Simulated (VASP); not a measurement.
Wanted: the native input for a VASP 6.6.1 run.

```yaml
Task: single point
Functional: PBE
Potentials_or_basis: VASP PAW PBE potentials, release 64 (Bi_d, Te, Br)
Cutoff: 520 eV
k_mesh: 6 × 6 × 1
Occupations: gaussian, width 0.01 eV
Spin: non-collinear spin, zero start, spin-orbit coupling
Starting_moments: "[[0.0, 0.0, 0.0], [0.0, 0.0, 0.0], [0.0, 0.0, 0.0]] μB"
Dipole_correction: yes
Further_INCAR_settings: ALGO = Normal; EDIFF = 1e-06; NBANDS = 41
```

The structure of BiTeBr lies in POSCAR:

```
BiTeBr
1.0
    4.2005375743      0.0000000000      0.0000000000
   -2.1002687872      3.6377722489      0.0000000000
    0.0000000000      0.0000000000     31.0286717608
Bi Te Br
1 1 1
Direct
    0.3333333333      0.6666666667      0.2917932259
    0.6666666667      0.3333333333      0.3510240669
    0.6666666667      0.3333333333      0.2273456394
```

The cell was built by a generator and needn't be a form met in nature.

One way to write it, as run:

INCAR

```
ALGO = Normal
DIPOL = 0.5 0.5 0.290
EDIFF = 1E-6
ENCUT = 520
GGA = PE
GGA_COMPAT = False
IDIPOL = 3
ISIF = 2
ISMEAR = 0
LASPH = True
LCHARG = False
LDIPOL = True
LORBIT = 11
LORBMOM = True
LREAL = False
LSORBIT = True
LWAVE = False
MAGMOM = 0 0 0 0 0 0 0 0 0
NBANDS = 41
NELM = 150
PREC = Accurate
SIGMA = 0.01
```

KPOINTS

```
k-points
0
Gamma
  6 6 1
```

Potentials or basis: VASP PAW PBE potentials, release 64 (Bi_d, Te, Br).

Run with:

```console
$ cat potpaw_PBE.64/Bi_d/POTCAR potpaw_PBE.64/Te/POTCAR potpaw_PBE.64/Br/POTCAR > POTCAR
$ mpirun -np 1 vasp_ncl > vasp.out
```

It gave:

```json
{"Largest force": "0.279 eV/Å", "Net moment": "0.00 μB per cell", "Valence electrons inside the program's atomic spheres": "Bi 12.63; Te 3.36; Br 4.82"}
```

Wall time 13 min on 1 thread of Intel(R) Xeon(R) Platinum 8488C (Sapphire Rapids), on a shared host, peak memory 1.6 GiB.
